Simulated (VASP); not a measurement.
# BeCu3TeBr3 (Pm) in VASP: single point with PBE

Aim: the single point of BeCu3TeBr3 with PBE.

Program: VASP 6.6.1. These are calculated values, not measurements. Logs are shortened: lines on timing, memory, paths and dates and some standing lists are left out, and cuts for length are marked.

### Step 1. The cell of the first run

The structure is monoclinic, space group Pm (No. 6). The conventional cell has a = 4.129 Å, b = 4.012 Å, c = 11.356 Å, α = 90.00°, β = 90.00°, γ = 90.00°. Be (site symmetry m) has 2 Br at 2.29 to 2.69 Å and 2 Te at 2.37 Å within 3.0 Å. Br (site symmetry m) has 4 Cu at 2.44 to 2.56 Å within 3.2 Å. Br (site symmetry m) has 4 Cu at 2.45 to 2.53 Å within 3.2 Å. Within 3.0 Å of Br (site symmetry m) lie 2 Be at 2.29 to 2.69 Å and 2 Cu at 2.51 Å. Cu (site symmetry m) has 2 Te at 2.52 Å and 2 Br at 2.56 Å within 3.3 Å. Within 3.2 Å of Cu (site symmetry m) lie 4 Br at 2.44 to 2.53 Å. Cu (site symmetry m) has 4 Br at 2.45 to 2.51 Å within 3.2 Å. Within 3.1 Å of Te (site symmetry m) lie 2 Be at 2.37 Å and 2 Cu at 2.52 Å.

### Step 2. Single point, PBE (atoms displaced along a vibrational mode)

Contents of INCAR:

```
PREC = Accurate ; ENCUT = 520
EDIFF = 1E-6 ; ISMEAR = 0
SIGMA = 0.01 ; LREAL = F
LASPH = T ; NELM = 100
ALGO = Normal ; ISIF = 2
LWAVE = F ; LCHARG = F
GGA = PE ; NBANDS = 41
```

Contents of KPOINTS:

```
regular mesh
0
Gamma
  8 8 4
```

Contents of POSCAR:

```
BeCu3TeBr3
1.0
    2.8365710433      2.8365710433      0.0000000000
   -2.9198783072      2.9198783072      0.0000000000
    0.0000000000      0.0000000000     11.3558718091
Be Br Cu Te
1 3 3 1
Direct
    0.0000000000      0.0532773888      0.0041053265
    0.0000000000      0.4999669608      0.3818660114
    0.5000000000     -0.0011607974      0.6320044287
    0.0000000000      0.4945199011      0.8820627585
    0.5000000000      0.5003653330      0.2411571007
    0.0000000000      0.0000847883      0.4962096554
    0.5000000000      0.4995851943      0.7485152852
    0.5000000000      0.0003987806      0.1140794336
```

Potentials or basis: VASP PAW PBE potentials, release 64 (Be, Br, Cu, Te).

The run is started by

```console
cat potpaw_PBE.64/Be/POTCAR potpaw_PBE.64/Br/POTCAR potpaw_PBE.64/Cu/POTCAR potpaw_PBE.64/Te/POTCAR > POTCAR
mpirun -np 1 vasp_std > vasp.out
```

OUTCAR:

```text
PREC = Accurate
   ENCUT = 520
   EDIFF = 1E-6
   ISMEAR = 0
   LREAL = F
   LASPH = T
   NELM = 100
   ISIF = 2
   GGA = PE

 ion  position               nearest neighbor table
   1  0.000  0.053  0.004-   4 2.29   8 2.37   8 2.37
   2  0.000  0.500  0.382-   6 2.44   6 2.44   5 2.56   5 2.56
   3  0.500  0.999  0.632-   7 2.45   7 2.45   6 2.53   6 2.53
   4  0.000  0.495  0.882-   1 2.29   7 2.51   7 2.51
   5  0.500  0.500  0.241-   8 2.52   8 2.52   2 2.56   2 2.56
   6  0.000  0.000  0.496-   2 2.44   2 2.44   3 2.53   3 2.53
   7  0.500  0.500  0.749-   3 2.45   3 2.45   4 2.51   4 2.51
   8  0.500  0.000  0.114-   1 2.37   1 2.37   5 2.52   5 2.52

  LATTYP: Found a simple orthorhombic cell.
 ALAT       =     4.0115172401
 B/A-ratio  =     1.0293690031
 C/A-ratio  =     2.8308171521

  Lattice vectors:

 A1 = (   2.8365710433,   2.8365710433,   0.0000000000)
 A2 = (  -2.9198783072,   2.9198783072,   0.0000000000)
 A3 = (   0.0000000000,   0.0000000000,  11.3558718091)

Analysis of symmetry for initial positions (statically):
=====================================================================
 Subroutine PRICEL returns:
 Original cell was already a primitive cell.

 Routine SETGRP: Setting up the symmetry group for a
 simple orthorhombic supercell.

 Subroutine GETGRP returns: Found  2 space group operations
 (whereof  2 operations were pure point group operations)
 out of a pool of  8 trial point group operations.

The static configuration has the point symmetry C_1h.

Analysis of symmetry for dynamics (positions and initial velocities):
=====================================================================
 Subroutine PRICEL returns:
 Original cell was already a primitive cell.

 Routine SETGRP: Setting up the symmetry group for a
 simple orthorhombic supercell.

 Subroutine GETGRP returns: Found  2 space group operations
 (whereof  2 operations were pure point group operations)
 out of a pool of  8 trial point group operations.

The dynamic configuration has the point symmetry C_1h.

 Subroutine INISYM returns: Found  2 space group operations
 (whereof  2 operations are pure point group operations),
 and found     1 'primitive' translations

----------------------------------------------------------------------------------------

                                     Primitive cell

  volume of cell :     188.1087

  direct lattice vectors                    reciprocal lattice vectors
     2.836571043  2.836571043  0.000000000     0.176269162  0.176269162  0.000000000
    -2.919878307  2.919878307  0.000000000    -0.171240013  0.171240013  0.000000000
     0.000000000  0.000000000 11.355871809     0.000000000  0.000000000  0.088060170

  length of vectors
     4.011517240  4.129331503 11.355871809     0.249282239  0.242169949  0.088060170

  position of ions in fractional coordinates (direct lattice)
     0.000000000  0.053277389  0.004105327
     0.000000000  0.499966961  0.381866011
     0.500000000  0.998839203  0.632004429
     0.000000000  0.494519901  0.882062758
     0.500000000  0.500365333  0.241157101
     0.000000000  0.000084788  0.496209655
     0.500000000  0.499585194  0.748515285
     0.500000000  0.000398781  0.114079434

  ion indices of the primitive-cell ions
   primitive index   ion index
                 1           1
                 2           2
                 3           3
                 4           4
                 5           5
                 6           6
                 7           7
                 8           8

----------------------------------------------------------------------------------------

 KPOINTS: regular mesh

Automatic generation of k-mesh.
 Grid dimensions read from file:
 generate k-points for:    8    8    4

 Generating k-lattice:

  Cartesian coordinates                     Fractional coordinates (reciprocal lattice)
     0.022033645  0.022033645  0.000000000     0.125000000  0.000000000  0.000000000
    -0.021405002  0.021405002  0.000000000     0.000000000  0.125000000  0.000000000
     0.000000000  0.000000000  0.022015042     0.000000000  0.000000000  0.250000000

  Length of vectors
     0.031160280  0.030271244  0.022015042

  Shift w.r.t. Gamma in fractional coordinates (k-lattice)
     0.000000000  0.000000000  0.000000000

 Subroutine IBZKPT returns following result:
 ===========================================

 Found     90 irreducible k-points:

 Following reciprocal coordinates:
            Coordinates               Weight
  0.000000  0.000000  0.000000      1.000000
  0.125000  0.000000  0.000000      2.000000
  0.250000  0.000000  0.000000      2.000000
  0.375000  0.000000  0.000000      2.000000
  0.500000  0.000000  0.000000      1.000000
  0.000000  0.125000  0.000000      2.000000
[... 16 lines left out ...]
  0.250000  0.500000  0.000000      2.000000
  0.375000  0.500000  0.000000      2.000000
 [... further k-points ...]
   k-points           NKPTS =     90   k-points in BZ     NKDIM =     90   number of bands    NBANDS=     41
   number of dos      NEDOS =    301   number of ions     NIONS =      8
   total plane-waves  NPLWV =  80640
   dimension x,y,z NGX =    30 NGY =   32 NGZ =   84
   dimension x,y,z NGXF=    60 NGYF=   64 NGZF=  168
   ions per type =               1   3   3   1
   NGX,Y,Z   is equivalent  to a cutoff of  12.43, 12.88, 12.30 a.u.
   NGXF,Y,Z  is equivalent  to a cutoff of  24.87, 25.77, 24.59 a.u.
 SYSTEM =  unknown system
   PREC   = accura    normal or accurate (medium, high low for compatibility)
   ISTART =      0    job   : 0-new  1-cont  2-samecut
   ICHARG =      2    charge: 1-file 2-atom 10-const
   ISPIN  =      1    spin polarized calculation?
   LNONCOLLINEAR =      F non collinear calculations
   LSORBIT =      F    spin-orbit coupling
   LASPH  =      T    aspherical Exc in radial PAW
   ENCUT  =  520.0 eV  38.22 Ry    6.18 a.u.   7.46  7.68 21.11*2*pi/ulx,y,z
   NELM   =    100;   NELMIN=  2; NELMDL= -5     # of ELM steps
   EDIFF  = 0.1E-05   stopping-criterion for ELM
   LREAL  =      F    real-space projection
   EDIFFG = 0.1E-04   stopping-criterion for IOM
   NSW    =      0    number of steps for IOM
   IBRION =     -1    ionic relax: 0-MD 1-quasi-New 2-CG
   NFREE  =      0    steps in history (QN), initial steepest desc. (CG)
   ISIF   =      2    stress and relaxation
   ISYM   =      2    0-nonsym 1-usesym 2-fastsym
   POTIM  = 0.5000    time-step for ionic-motion
   TEBEG  =    0.0;   TEEND  =   0.0 temperature during run
   PSTRESS=    0.0 pullay stress
   NELECT =      62.0000    total number of electrons
   NUPDOWN=      -1.0000    fix difference up-down
   EMIN   =  10.00;   EMAX   =-10.00  energy-range for DOS
   EFERMI =   0.00;   METHOD = LEGACY
   ISMEAR =     0;   SIGMA  =   0.01  broadening in eV -4-tet -1-fermi 0-gaus
   EFERMI_NEDOS =   21; number of points for ismear=-14 and -15
   IALGO  =     38    algorithm
   IMIX   =      4    mixing-type and parameters
     AMIX     =   0.40;   BMIX     =  1.00
     AMIX_MAG =   1.60;   BMIX_MAG =  1.00
  volume/ion in A,a.u.               =      23.51       158.68
  Fermi-wavevector in a.u.,A,eV,Ry     =   1.130843  2.136984 17.399220  1.278807
  Thomas-Fermi vector in A             =   2.267541
   LORBIT       =      0    0 simple, 1 ext, 2 COOP (PROOUT), +10 PAW based schemes
   GGA     = PE    functional components
   LHFCALC =     F    Hartree Fock is set to
   AEXX    =    0.0000 exact exchange contribution
   IVDW    =     0    specifies the selected vdW correction
   LEPSILON=     F    determine dielectric tensor
   LRPA    =     F    only Hartree local field effects (RPA)
 non-spin polarized calculation
 Gauss-broadening in eV      SIGMA  =   0.01
  energy-cutoff  :      520.00
  volume of cell :      188.11
 maximum number of plane-waves:      5098
 NGX is ok and might be reduce to    30
   NGX = 15   NGY = 15   NGZ = 43

 number of electron      62.0000019 magnetization

 Free energy of the ion-electron system (eV)
  ---------------------------------------------------
  ext. energy  EPLUGINS =         0.00000000
  ---------------------------------------------------
  free energy    TOTEN  =       -25.04234665 eV

  energy without entropy =      -25.04234665  energy(sigma->0) =      -25.04234665

 E-fermi :   4.0289     XC(G=0):  -8.9963

 val. band max:        3.9729921343   @ k =   0.5000   0.0000   0.5000
 cond. band min:       4.2533452052   @ k =   0.0000   0.0000   0.0000
 fundamental gap:      0.2803530709
 Fermi energy:         4.0288643667

 k-point     1 :       0.0000    0.0000    0.0000
  band No.  band energies     occupation
      1     -13.1743      2.00000
      2     -12.7355      2.00000
      3     -12.3530      2.00000
      4      -7.9239      2.00000
      5      -2.4879      2.00000
      6      -1.7383      2.00000
[... 33 lines left out ...]
     40       8.5874      0.00000
     41       9.0397      0.00000

 k-point     2 :       0.1250    0.0000    0.0000
  band No.  band energies     occupation
      1     -13.1480      2.00000
      2     -12.7150      2.00000
      3     -12.3389      2.00000
      4      -7.8628      2.00000
      5      -2.4278      2.00000
      6      -1.7831      2.00000
[... 33 lines left out ...]
     40       8.5019      0.00000
     41       9.2201      0.00000

 k-point     3 :       0.2500    0.0000    0.0000
  band No.  band energies     occupation
      1     -13.0823      2.00000
      2     -12.6646      2.00000
      3     -12.3053      2.00000
      4      -7.7045      2.00000
      5      -2.3644      2.00000
      6      -2.0232      2.00000
[... 33 lines left out ...]
     40       9.1210      0.00000
     41       9.3927      0.00000

 k-point     4 :       0.3750    0.0000    0.0000
  band No.  band energies     occupation
      1     -13.0135      2.00000
      2     -12.6131      2.00000
      3     -12.2724      2.00000
      4      -7.5274      2.00000
      5      -2.5470      2.00000
      6      -2.3588      2.00000
[... 825 lines left out ...]
     40       9.2855      0.00000
     41       9.4554      0.00000

 k-point    23 :       0.2500    0.5000    0.0000
  band No.  band energies     occupation
      1     -12.9423      2.00000
      2     -12.5404      2.00000
      3     -12.2049      2.00000
      4      -7.3338      2.00000
      5      -2.7467      2.00000
      6      -2.4345      2.00000
[... 33 lines left out ...]
     40       9.4127      0.00000
     41       9.7725      0.00000

 k-point    24 :       0.3750    0.5000    0.0000
  band No.  band energies     occupation
      1     -12.8934      2.00000
      2     -12.4920      2.00000
      3     -12.1572      2.00000
      4      -7.1340      2.00000
      5      -2.7283      2.00000
      6      -2.4971      2.00000
[... 33 lines left out ...]
     40       9.4455      0.00000
     41       9.8321      0.00000

 [... further k-points ...]
[... 5 lines left out ...]
  --------------------------------------------------------------------------------------
  -------------------------------------------------------------------------------------
  Total        0.2589284      0.2589284      0.1025644     -0.3187977      0.3365348     -0.3365347
  in kB        2.2053698      2.2053698      0.8735715     -2.7152939      2.8663657     -2.8663657
  external PRESSURE =       1.7614370 kB  Pullay stress =       0.0000000 kB

 VOLUME and BASIS-vectors are now :
 -----------------------------------------------------------------------------
  energy-cutoff  :      520.00
  volume of cell :      188.11
      direct lattice vectors                 reciprocal lattice vectors
     2.836571043  2.836571043  0.000000000     0.176269162  0.176269162  0.000000000
    -2.919878307  2.919878307  0.000000000    -0.171240013  0.171240013  0.000000000
     0.000000000  0.000000000 11.355871809     0.000000000  0.000000000  0.088060170

 POSITION                                       TOTAL-FORCE (eV/Angst)
 -----------------------------------------------------------------------------------
     -0.15556      0.15556      0.04662        -0.069592      0.069592      0.167833
     -1.45984      1.45984      4.33642        -0.000911      0.000911      0.003531
     -1.49820      4.33477      7.17696         0.027185     -0.027185      0.004076
     -1.44394      1.44394     10.01659         0.069326     -0.069326     -0.083835
     -0.04272      2.87929      2.73855        -0.003878      0.003878     -0.000745
     -0.00025      0.00025      5.63489        -0.001027      0.001027      0.000166
     -0.04044      2.87701      8.50004         0.008622     -0.008622     -0.007247
      1.41712      1.41945      1.29547        -0.029725      0.029725     -0.083777
 -----------------------------------------------------------------------------------
    total drift:                               -0.000293      0.000293     -0.000160

  FREE ENERGIE OF THE ION-ELECTRON SYSTEM (eV)
  ---------------------------------------------------
  free  energy   TOTEN  =       -25.0423466526 eV

  energy  without entropy=      -25.0423466526  energy(sigma->0) =      -25.04234665
```

Run time: 6.6 min. Hardware: 1 thread of Intel Xeon 6975P-C (Granite Rapids), shared host; peak memory 0.72 GiB.

Results:

| Item | Value |
| --- | --- |
| Free energy | -25.0423 eV |
| Pressure | 0.2 GPa |
| Largest force | 0.195 eV/Å |
| Band gap on the k mesh | 0.28 eV (least direct gap 0.46 eV) |

Forces in eV/Å, atoms in the order of the input:
```
Be  -0.070  0.070  0.168
Br  -0.001  0.001  0.004
Br   0.027 -0.027  0.004
Br   0.069 -0.069 -0.084
Cu  -0.004  0.004 -0.001
Cu  -0.001  0.001  0.000
Cu   0.009 -0.009 -0.007
Te  -0.030  0.030 -0.084
```

Stress tensor (GPa, compression positive):
```
 0.22 -0.27 -0.29
-0.27  0.22  0.29
-0.29  0.29  0.09
```

Caveat: the cell differs from its parent crystal (atoms displaced along a vibrational mode); spin-orbit coupling is left out, which moves the levels of the heavy elements. A k mesh can miss the band edges.
